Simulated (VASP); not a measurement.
A convergence study with VASP on Rh (fcc): one setting is varied, all else stays as given below, so the limit is that of these other settings.

```
Rh
1.0
    0.00000     1.90000     1.90000
    1.90000     0.00000     1.90000
    1.90000     1.90000     0.00000
Rh
1
Cartesian
  0.00000   0.00000   0.00000
```

These are PBE GGA, VASP's PBE PAW potentials (set 64) (plane waves; VASP 6.6.1) values and carry that method's errors. The tightest run used: 550 eV cut-off, 26×26×26 Γ-centred mesh, tetrahedra with Blöchl corrections, potentials Rh_pv.

```
setting        E (eV/atom)  pressure (GPa)  irreducible k-points
-------------  -----------  --------------  --------------------
3×3×3 mesh         -5.9483           28.87                     4
4×4×4 mesh         -7.4499            5.02                     8
5×5×5 mesh         -7.1865            7.53                    10
6×6×6 mesh         -7.1406            8.29                    16
7×7×7 mesh         -7.2916            5.46                    20
8×8×8 mesh         -7.2177            7.25                    29
9×9×9 mesh         -7.2280            6.37                    35
10×10×10 mesh      -7.2645            6.21                    47
11×11×11 mesh      -7.2369            6.56                    56
```

Q: These are the cheaper rows. Estimate the results at 26×26×26 mesh, and how far the last row shown lies from them.

A: 
```tsv
quantity	tightest run	last row shown is off by
E (eV/atom)	-7.2516	0.0147
pressure (GPa)	6.31	0.25
```

The compound is Rh in the fcc structure. The cell was not relaxed at this level.
